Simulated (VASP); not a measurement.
Method: r2SCAN meta-GGA, VASP's PBE PAW potentials (set 64) (plane waves; VASP).

The input files of a VASP run:

File KPOINTS:
```
Regular mesh
0
G
12 12 12
```

### INCAR
```
! general
SYSTEM  = CuF
PREC    = Accurate
ENCUT   = 520
LREAL   = .FALSE.
LASPH   = .TRUE.

! electronic loop
EDIFF   = 1E-6
NELM    = 100
ALGO    = Normal
LMAXMIX = 4
LMIXTAU = .TRUE.

! smearing
ISMEAR  = 1
SIGMA   = 0.1

! functional
METAGGA = R2SCAN

! ions
IBRION  = 2
NSW     = 60
ISIF    = 3
EDIFFG  = -0.01

! output
LWAVE   = .FALSE.
LCHARG  = .FALSE.
```

### POSCAR
```
CuF
1
   -0.0000000000     2.3913172433     2.3913172433
    2.3913172433    -0.0000000000     2.3913172433
    2.3913172433     2.3913172433    -0.0000000000
Cu F
1 1
Direct
  0.0000000000   0.0000000000   0.0000000000
  0.2500000000   0.2500000000   0.2500000000
```

POTCAR, in this order: Cu F (PBE.64 set). Program: vasp_std.

Output of the run:

**OSZICAR**
```
       N       E                     dE             d eps       ncg     rms          rms(c)
DAV:   1     0.127383332527E+03    0.12738E+03   -0.97747E+03  1912   0.202E+03
DAV:   2    -0.869288879883E+01   -0.13608E+03   -0.12534E+03  1966   0.361E+02
DAV:   3    -0.205245088916E+02   -0.11832E+02   -0.11512E+02  2344   0.120E+02
DAV:   4    -0.207298541142E+02   -0.20535E+00   -0.20480E+00  2017   0.153E+01
DAV:   5    -0.207341044662E+02   -0.42504E-02   -0.42502E-02  2433   0.232E+00    0.549E+00
DAV:   6    -0.166751659116E+02    0.40589E+01   -0.87288E+00  1912   0.783E+01    0.616E+00
DAV:   7    -0.157870631233E+02    0.88810E+00   -0.27977E+00  2132   0.437E+01    0.181E+00
DAV:   8    -0.158083409872E+02   -0.21278E-01   -0.27666E-01  2262   0.116E+01    0.658E-01
DAV:   9    -0.157412626717E+02    0.67078E-01   -0.53459E-02  2392   0.387E+00    0.159E-01
DAV:  10    -0.158010541878E+02   -0.59792E-01   -0.68241E-02  2033   0.399E+00    0.516E-01
DAV:  11    -0.158041227603E+02   -0.30686E-02   -0.57043E-03  2569   0.190E+00    0.278E-01
DAV:  12    -0.158042733498E+02   -0.15059E-03   -0.48756E-03  2217   0.141E+00    0.581E-02
DAV:  13    -0.158045054720E+02   -0.23212E-03   -0.64631E-04  2362   0.511E-01    0.435E-02
DAV:  14    -0.158046266022E+02   -0.12113E-03   -0.37130E-04  2090   0.376E-01    0.165E-02
DAV:  15    -0.158046543329E+02   -0.27731E-04   -0.43569E-05  2229   0.167E-01    0.336E-03
DAV:  16    -0.158046596998E+02   -0.53669E-05   -0.75132E-06  2539   0.431E-02    0.842E-03
DAV:  17    -0.158046590090E+02    0.69080E-06   -0.62531E-06  1902   0.674E-02
   1 F= -.15804659E+02 E0= -.15804870E+02  d E =-.158047E+02
       N       E                     dE             d eps       ncg     rms          rms(c)
DAV:   1    -0.158081545563E+02   -0.34949E-02   -0.50454E-02  1872   0.474E+00    0.488E-01
DAV:   2    -0.158060114408E+02    0.21431E-02   -0.26222E-02  1872   0.378E+00    0.236E-01
DAV:   3    -0.158047921762E+02    0.12193E-02   -0.62543E-03  1872   0.226E+00    0.912E-02
DAV:   4    -0.158047069017E+02    0.85275E-04   -0.16491E-04  2222   0.334E-01    0.404E-02
DAV:   5    -0.158046687722E+02    0.38130E-04   -0.34435E-05  2828   0.143E-01    0.111E-02
DAV:   6    -0.158046701502E+02   -0.13780E-05   -0.12187E-05  2426   0.595E-02    0.597E-03
DAV:   7    -0.158046723145E+02   -0.21643E-05   -0.20125E-06  1589   0.270E-02    0.158E-03
DAV:   8    -0.158046719973E+02    0.31717E-06   -0.30522E-07   936   0.123E-02
   2 F= -.15804672E+02 E0= -.15804894E+02  d E =-.129883E-04
       N       E                     dE             d eps       ncg     rms          rms(c)
DAV:   1    -0.158053505430E+02   -0.67823E-03   -0.96588E-03  1872   0.206E+00    0.214E-01
DAV:   2    -0.158049211731E+02    0.42937E-03   -0.48939E-03  1872   0.166E+00    0.104E-01
DAV:   3    -0.158047046803E+02    0.21649E-03   -0.11857E-03  1872   0.996E-01    0.406E-02
DAV:   4    -0.158046881856E+02    0.16495E-04   -0.32885E-05  2207   0.149E-01    0.179E-02
DAV:   5    -0.158046824947E+02    0.56909E-05   -0.67750E-06  2838   0.648E-02    0.480E-03
DAV:   6    -0.158046833342E+02   -0.83954E-06   -0.15351E-06  1365   0.259E-02
   3 F= -.15804683E+02 E0= -.15804901E+02  d E =-.243252E-04
       N       E                     dE             d eps       ncg     rms          rms(c)
DAV:   1    -0.158047837957E+02   -0.10130E-03   -0.14315E-03  1896   0.793E-01    0.830E-02
DAV:   2    -0.158047267383E+02    0.57057E-04   -0.73953E-04  1872   0.646E-01    0.408E-02
DAV:   3    -0.158046868247E+02    0.39914E-04   -0.18201E-04  1872   0.389E-01    0.157E-02
DAV:   4    -0.158046841678E+02    0.26569E-05   -0.48689E-06  2077   0.568E-02    0.700E-03
DAV:   5    -0.158046826206E+02    0.15472E-05   -0.59085E-07  1261   0.254E-02    0.133E-03
DAV:   6    -0.158046823972E+02    0.22336E-06   -0.38704E-07  1121   0.114E-02
   4 F= -.15804682E+02 E0= -.15804902E+02  d E =-.233882E-04
```

File OUTCAR:
```
------------------------ aborting loop because EDIFF is reached ----------------------------------------
  FORCE on cell =-STRESS in cart. coord.  units (eV):
  Direction    XX          YY          ZZ          XY          YZ          ZX
  --------------------------------------------------------------------------------------
  Total       -0.0136531     -0.0136531     -0.0136531     -0.0000000     -0.0000000      0.0000000
  in kB       -0.7979625     -0.7979625     -0.7979625     -0.0000000     -0.0000000      0.0000000
  external PRESSURE =      -0.7979625 kB  Pullay stress =       0.0000000 kB
  volume of cell :       27.41
      direct lattice vectors                 reciprocal lattice vectors
     0.000000000  2.393184107  2.393184107    -0.208926676  0.208926676  0.208926676
     2.393184107  0.000000000  2.393184107     0.208926676 -0.208926676  0.208926676
     2.393184107  2.393184107  0.000000000     0.208926676  0.208926676 -0.208926676
 POSITION                                       TOTAL-FORCE (eV/Angst)
 -----------------------------------------------------------------------------------
      4.78637      4.78637      4.78637         0.000000      0.000000      0.000000
      1.19659      1.19659      1.19659        -0.000000     -0.000000     -0.000000
 -----------------------------------------------------------------------------------
    total drift:                                0.000021      0.000021      0.000021
  FREE ENERGIE OF THE ION-ELECTRON SYSTEM (eV)
  ---------------------------------------------------
  free  energy   TOTEN  =       -15.8046823972 eV

  energy  without entropy=      -15.8053401594  energy(sigma->0) =      -15.80490165

 reached required accuracy - stopping structural energy minimisation
```
(Selected blocks of OUTCAR.)

**CONTCAR**
```
CuF
   1.00000000000000
     0.0000000000000000    2.3931841074610012    2.3931841074610012
     2.3931841074610012    0.0000000000000000    2.3931841074610012
     2.3931841074610012    2.3931841074610012    0.0000000000000000
  Cu              F
     1     1
Direct
     1.0000000000000000    1.0000000000000000    1.0000000000000000
     0.2500000000000000    0.2500000000000000    0.2500000000000000
```

The structure was generated: CuF was put into the zinc blende type (F-43m), which need not be its known phase. This run relaxes it. Symmetry was kept, so distortions that lower it aren't found. The start is the result of an earlier pass.
